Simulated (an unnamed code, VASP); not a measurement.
## Cross-check of Ge19H15 (Ge wire along [111], 38 atoms a period, H-terminated) between VASP and the unnamed code

One calculation is typed for both programs; each brings its own data sets. How far apart do they land? Of the first pair: The structure shown is the start of the unnamed-code relaxation below; VASP solves that cell, so the two are compared at the walk's first step.

Calculated with the unnamed code; plane waves, with VASP 6.6.1 beside it; PBE.

## 1. The starting structure

The cell holds 68 atoms: 38 Ge and 30 H. Cell: a = 17.493 Å, b = 19.148 Å, c = 9.658 Å, α = 90.0°, β = 90.0°, γ = 90.0°. Vacuum lies along a and b. The structure's axis is c.

## 2. The unnamed code: relaxation, PBE

The unnamed code runs on its PAW soft_1 files.

The two programs are compared at the cell with which this relaxation starts, whose forces are those of its first step.

input.yaml reads:

```yaml
crystal:
  lattice:
    - [17.493, 0.0, 0.0]
    - [0.0, 19.148, 0.0]
    - [0.0, 0.0, 9.6575824304]
  atoms:
    - { symbol: Ge, position: [0.270286229, 0.498971731, 0.001344755] }
    - { symbol: Ge, position: [0.386106451, 0.682244641, 0.001345402] }
    - { symbol: Ge, position: [0.5, 0.499989826, 0.999753581] }
    - { symbol: Ge, position: [0.613893549, 0.682244641, 0.001345402] }
    - { symbol: Ge, position: [0.270286229, 0.501007631, 0.248655245] }
    - { symbol: Ge, position: [0.386106451, 0.317734721, 0.248654598] }
    - { symbol: Ge, position: [0.384178037, 0.681226393, 0.24865667] }
    - { symbol: Ge, position: [0.5, 0.499989536, 0.250246419] }
    - { symbol: Ge, position: [0.613893549, 0.317734721, 0.248654598] }
    - { symbol: Ge, position: [0.615821963, 0.681226393, 0.24865667] }
    - { symbol: Ge, position: [0.729713771, 0.501007631, 0.248655245] }
    - { symbol: H, position: [0.197276894, 0.659657177, 0.281459911] }
    - { symbol: H, position: [0.5, 0.180645856, 0.281449917] }
    - { symbol: H, position: [0.802723106, 0.659657177, 0.281459911] }
    - { symbol: H, position: [0.197761508, 0.46220826, 0.300166906] }
    - { symbol: H, position: [0.313061111, 0.279759289, 0.300168824] }
    - { symbol: H, position: [0.384700361, 0.758005817, 0.300171911] }
    - { symbol: H, position: [0.615299639, 0.758005817, 0.300171911] }
    - { symbol: H, position: [0.686938889, 0.279759289, 0.300168824] }
    - { symbol: H, position: [0.802238492, 0.46220826, 0.300166906] }
    - { symbol: Ge, position: [0.269768477, 0.621426211, 0.334403312] }
    - { symbol: Ge, position: [0.384287696, 0.43895656, 0.333502536] }
    - { symbol: Ge, position: [0.5, 0.622055024, 0.333504619] }
    - { symbol: Ge, position: [0.5, 0.257114195, 0.334397639] }
    - { symbol: Ge, position: [0.615712304, 0.43895656, 0.333502536] }
    - { symbol: Ge, position: [0.730231523, 0.621426211, 0.334403312] }
    - { symbol: Ge, position: [0.270061057, 0.621272137, 0.580993475] }
    - { symbol: Ge, position: [0.384493889, 0.439065676, 0.583133176] }
    - { symbol: Ge, position: [0.5, 0.621837888, 0.583135813] }
    - { symbol: Ge, position: [0.5, 0.257424448, 0.580988822] }
    - { symbol: Ge, position: [0.615506111, 0.439065676, 0.583133176] }
    - { symbol: Ge, position: [0.729938943, 0.621272137, 0.580993475] }
    - { symbol: H, position: [0.197202343, 0.41547738, 0.615834677] }
    - { symbol: H, position: [0.268489265, 0.302677888, 0.615832495] }
    - { symbol: H, position: [0.428713296, 0.781812176, 0.615834302] }
    - { symbol: H, position: [0.571286704, 0.781812176, 0.615834302] }
    - { symbol: H, position: [0.731510735, 0.302677888, 0.615832495] }
    - { symbol: H, position: [0.802797657, 0.41547738, 0.615834677] }
    - { symbol: H, position: [0.197202343, 0.584501982, 0.634165323] }
    - { symbol: H, position: [0.268489265, 0.697301473, 0.634167505] }
    - { symbol: H, position: [0.428713296, 0.218167186, 0.634165698] }
    - { symbol: H, position: [0.571286704, 0.218167186, 0.634165698] }
    - { symbol: H, position: [0.731510735, 0.697301473, 0.634167505] }
    - { symbol: H, position: [0.802797657, 0.584501982, 0.634165323] }
    - { symbol: Ge, position: [0.270061057, 0.378707225, 0.669006525] }
    - { symbol: Ge, position: [0.384493889, 0.560913686, 0.666866824] }
    - { symbol: Ge, position: [0.5, 0.378141474, 0.666864187] }
    - { symbol: Ge, position: [0.5, 0.742554914, 0.669011178] }
    - { symbol: Ge, position: [0.615506111, 0.560913686, 0.666866824] }
    - { symbol: Ge, position: [0.729938943, 0.378707225, 0.669006525] }
    - { symbol: Ge, position: [0.269768477, 0.378553151, 0.915596688] }
    - { symbol: Ge, position: [0.384287696, 0.561022802, 0.916497464] }
    - { symbol: Ge, position: [0.5, 0.377924338, 0.916495381] }
    - { symbol: Ge, position: [0.5, 0.742865167, 0.915602361] }
    - { symbol: Ge, position: [0.615712304, 0.561022802, 0.916497464] }
    - { symbol: Ge, position: [0.730231523, 0.378553151, 0.915596688] }
    - { symbol: H, position: [0.197761508, 0.537771102, 0.949833094] }
    - { symbol: H, position: [0.313061111, 0.720220073, 0.949831176] }
    - { symbol: H, position: [0.384700361, 0.241973545, 0.949828089] }
    - { symbol: H, position: [0.615299639, 0.241973545, 0.949828089] }
    - { symbol: H, position: [0.686938889, 0.720220073, 0.949831176] }
    - { symbol: H, position: [0.802238492, 0.537771102, 0.949833094] }
    - { symbol: H, position: [0.197276894, 0.340322184, 0.968540089] }
    - { symbol: H, position: [0.5, 0.819333506, 0.968550083] }
    - { symbol: H, position: [0.802723106, 0.340322184, 0.968540089] }
    - { symbol: Ge, position: [0.384178037, 0.318752969, 0.00134333] }
    - { symbol: Ge, position: [0.615821963, 0.318752969, 0.00134333] }
    - { symbol: Ge, position: [0.729713771, 0.498971731, 0.001344755] }
kpoints:
  mp_grid: { grid: [1, 1, 7] }
  band_path: { path: ["Γ", Z], npoints: 90 }
scf:
  occupations: { method: fermi_dirac, width: 0.05 }
hamiltonian:
  xc: pbe
  pseudopotentials: { kind: paw, paw: { folder: soft_1 } }
relax:
  max_steps: 40
  f_tol: 0.02
output:
  stress: true
```

Run with:

```bash
$ dft run input.yaml --threads 16 --pin off --max-ram 61440MiB --backend cuda --events-out ev --progress --plain --runs-dir out --max-vram 78GiB
```

Numbers of over 12 decimals in the logs are rounded to 6 here.

What it wrote:

```text
Warning: output.stress: scf.convergence.dr2_threshold = 1e-7 eV (the SCF's general default) is looser than the 6.8e-9 eV advised for a printed stress (1e-10 eV for each atom of the cell: 68). What an SCF threshold leaves in a stress goes as its square root, and in the free energy as the threshold itself, and one threshold admits the most on a small cell: [figures from the program's tests cut] Every solve of this run answers to scf.convergence.dr2_threshold,  [...]
Engine: dft, aarch64-unknown-linux-gnu
Pseudopotentials: kind: paw
Pseudopotential: Ge, paw, valence charge 14, recommended cutoff 420 eV (normal), soft_1/Ge.paw
Pseudopotential: H, paw, valence charge 1, recommended cutoff 420 eV (normal), soft_1/H.paw
Functional definition: PBE
  parameter kappa = 0.804
  parameter beta = 0.066725
  exchange = pbe_x(kappa = kappa, mu = beta*pi^2/3)
  correlation = pbe_c(beta = beta)
[...]
Crystal: 68 atoms, lattice volume = 3234.865 Å³
Basis set: ecut = 420 eV, 63201 PW (Γ), exchange–correlation on 240×256×144 points (8 copies of the dense FFT grid, shifted against one another)
Bands: 349, of which v1, the nominal top of the filled ones, is band 281 counted from 1 (280 counted from 0)
Symmetry: 4 space group operations
Space group: P2/m (ITA 10), of the structure as read, at distance tolerance 1.5e-4 Å
k-points: 4 of 7
Non-local potential: Ge, projectors of the file, l = 0: 2, l = 1: 2, l = 2: 3, l = 3: 1
Non-local potential: H, projectors of the file, l = 0: 2, l = 1: 1
PAW form: soft (Blöchl's): semilocal exchange-correlation on the pseudo side does not see the compensation charge
PAW one-centre angular grid: Ge, 590 points (default); XC on 64 Gauss nodes
PAW one-centre angular grid: H, 110 points (default); XC on 64 Gauss nodes
Initial density: superposition of atomic densities (neutral atoms: chi_scale 0, normalization atom)
Initial wavefunctions: pseudopotential atomic-orbital guess
[...]
Functional: x = pbe(κ = 0.804, μ = 0.219515), c = pbe(β = 0.066725)
SCF iter   1: F=—  HF=-163686.313643 eV  |F-HF|=—  |Δ(HF+E_count)|=         —  Δρ=3.28e-2  dr2=2.90e1  ethr=3.10e-3  ⟨swp⟩=7.0  Hψ=5718  notcnv=0  defer=2
preconditioner: auto → Resta (q_TF=auto, 2.038 Å⁻¹)  ε∞=1.5  [insulator: Δε(μ)=2.283 eV  Ē_g=21.994 eV  σ=0.050 eV  W_gap=1.00  n_scr=452 (ndim 8)  ℏωp=15.5 eV  f_vac=0.594  D(μ)=0.00/eV (n_scr^D=0)  ε∞_Penn≈1.5  vacuum switching on, ρ_ref=3.5e-2 e/Å³]
SCF iter   2: F=—  HF=-163679.918381 eV  |F-HF|=—  |Δ(HF+E_count)|=    6.40e0  Δρ=1.44e-2  dr2=6.32e0  ethr=3.10e-3  ⟨swp⟩=3.0  Hψ=1905  notcnv=0  defer=235
[...]
SCF iter   9: F=-163678.495165 eV  HF=-163678.495164 eV  |F-HF|=1.35e-6  |Δ(HF+E_count)|=   8.15e-6  Δρ=7.66e-6  dr2=1.48e-6  ethr=1.78e-9  ⟨swp⟩=4.0  Hψ=3875  notcnv=0
SCF 1 converged in 9 iterations: F = -163678.495165 eV  dr2 = 1.48e-6
  greatest PAW one-centre occupation: 0.998 electrons in one spin orbital (limit 2), on the Ge atom at site 47 (counted from 0), in its partial waves of l = 2
relax step   1: F+E_penalty+E_count = -163678.49516549 eV  Δ(F+E_penalty+E_count) = +0.000e0 eV  max|allowed force component| = 4.429e-1 eV/Å  Δτ_max = 0.0000 Å  (9 SCF iters, dr2 threshold 1.00e-5 eV, accepted)
[...]
relax step   2: F+E_penalty+E_count = -163678.75547708 eV  Δ(F+E_penalty+E_count) = -2.603e-1 eV  max|allowed force component| = 5.911e-2 eV/Å  Δτ_max = 0.1025 Å  (7 SCF iters, dr2 threshold 1.23e-5 eV, accepted)
[...]
relax step   3: F+E_penalty+E_count = -163678.76312444 eV  Δ(F+E_penalty+E_count) = -7.647e-3 eV  max|allowed force component| = 3.662e-2 eV/Å  Δτ_max = 0.0457 Å  (8 SCF iters, accepted)
[...]
relax step   4: F+E_penalty+E_count = -163678.76689569 eV  Δ(F+E_penalty+E_count) = -3.771e-3 eV  max|allowed force component| = 4.303e-3 eV/Å  Δτ_max = 0.0142 Å  (7 SCF iters, accepted)
[...]
SCF converged after 7 iterations
[...]
- { symbol: Ge, position: [0.616780, 0.682434, 0.251423] }
    - { symbol: Ge, position: [0.731337, 0.501162, 0.251422] }
    - { symbol: H, position: [0.196587, 0.660020, 0.274993] }
    - { symbol: H, position: [0.5, 0.179918, 0.274984] }
    - { symbol: H, position: [0.803413, 0.660020, 0.274993] }
    - { symbol: H, position: [0.197165, 0.462684, 0.309247] }
    - { symbol: H, position: [0.313213, 0.279050, 0.309250] }
    - { symbol: H, position: [0.383952, 0.758240, 0.309252] }
    - { symbol: H, position: [0.616048, 0.758240, 0.309252] }
    - { symbol: H, position: [0.686787, 0.279050, 0.309250] }
    - { symbol: H, position: [0.802835, 0.462684, 0.309247] }
    - { symbol: Ge, position: [0.268147, 0.622282, 0.334441] }
    - { symbol: Ge, position: [0.383872, 0.438737, 0.331077] }
    - { symbol: Ge, position: [0.5, 0.622494, 0.331078] }
    - { symbol: Ge, position: [0.5, 0.255403, 0.334438] }
    - { symbol: Ge, position: [0.616128, 0.438737, 0.331077] }
    - { symbol: Ge, position: [0.731853, 0.622282, 0.334441] }
    - { symbol: Ge, position: [0.268163, 0.622273, 0.586886] }
    - { symbol: Ge, position: [0.383983, 0.438796, 0.584417] }
    - { symbol: Ge, position: [0.5, 0.622377, 0.584419] }
    - { symbol: Ge, position: [0.5, 0.255421, 0.586883] }
    - { symbol: Ge, position: [0.616017, 0.438796, 0.584417] }
    - { symbol: Ge, position: [0.731837, 0.622273, 0.586886] }
    - { symbol: H, position: [0.196538, 0.415221, 0.605533] }
    - { symbol: H, position: [0.267916, 0.302280, 0.605532] }
    - { symbol: H, position: [0.428623, 0.782465, 0.605530] }
    - { symbol: H, position: [0.571377, 0.782465, 0.605530] }
    - { symbol: H, position: [0.732084, 0.302280, 0.605532] }
    - { symbol: H, position: [0.803462, 0.415221, 0.605533] }
    - { symbol: H, position: [0.196538, 0.584758, 0.644467] }
    - { symbol: H, position: [0.267916, 0.697699, 0.644468] }
    - { symbol: H, position: [0.428623, 0.217514, 0.644470] }
    - { symbol: H, position: [0.571377, 0.217514, 0.644470] }
    - { symbol: H, position: [0.732084, 0.697699, 0.644468] }
    - { symbol: H, position: [0.803462, 0.584758, 0.644467] }
    - { symbol: Ge, position: [0.268163, 0.377706, 0.663114] }
    - { symbol: Ge, position: [0.383983, 0.561183, 0.665583] }
    - { symbol: Ge, position: [0.5, 0.377602, 0.665581] }
    - { symbol: Ge, position: [0.5, 0.744558, 0.663117] }
    - { symbol: Ge, position: [0.616017, 0.561183, 0.665583] }
    - { symbol: Ge, position: [0.731837, 0.377706, 0.663114] }
    - { symbol: Ge, position: [0.268147, 0.377698, 0.915559] }
    - { symbol: Ge, position: [0.383872, 0.561243, 0.918923] }
    - { symbol: Ge, position: [0.5, 0.377485, 0.918922] }
    - { symbol: Ge, position: [0.5, 0.744577, 0.915562] }
    - { symbol: Ge, position: [0.616128, 0.561243, 0.918923] }
    - { symbol: Ge, position: [0.731853, 0.377698, 0.915559] }
    - { symbol: H, position: [0.197165, 0.537296, 0.940753] }
    - { symbol: H, position: [0.313213, 0.720929, 0.940750] }
    - { symbol: H, position: [0.383952, 0.241739, 0.940748] }
    - { symbol: H, position: [0.616048, 0.241739, 0.940748] }
    - { symbol: H, position: [0.686787, 0.720929, 0.940750] }
    - { symbol: H, position: [0.802835, 0.537296, 0.940753] }
    - { symbol: H, position: [0.196587, 0.339960, 0.975007] }
    - { symbol: H, position: [0.5, 0.820061, 0.975016] }
    - { symbol: H, position: [0.803413, 0.339960, 0.975007] }
    - { symbol: Ge, position: [0.383220, 0.317545, -0.00142283] }
    - { symbol: Ge, position: [0.616780, 0.317545, -0.00142283] }
    - { symbol: Ge, position: [0.731337, 0.498818, -0.00142225] }
```

The job ended after 18 s (1 × NVIDIA GB200 (shared by up to 2 runs) with 16 threads of Arm Neoverse V2, shared host; peak memory 2.4 GiB).

(Part 1 of 2 ends here.)

[Lines on the potential files, build, host, timing and source positions are cut from VASP's logs without a mark.]

[Logs are printed without paths, hosts, clocks, repeated set-up lines and the standing remarks that a program may print on its own settings, such as how far it seeks lower states.]

[Hosts, paths, dates, database ids (printed as entryN), source tags and the programs' standing remarks are cut or masked in the printed files.]

[VASP runs that did not converge can be left out without a line of their own.]
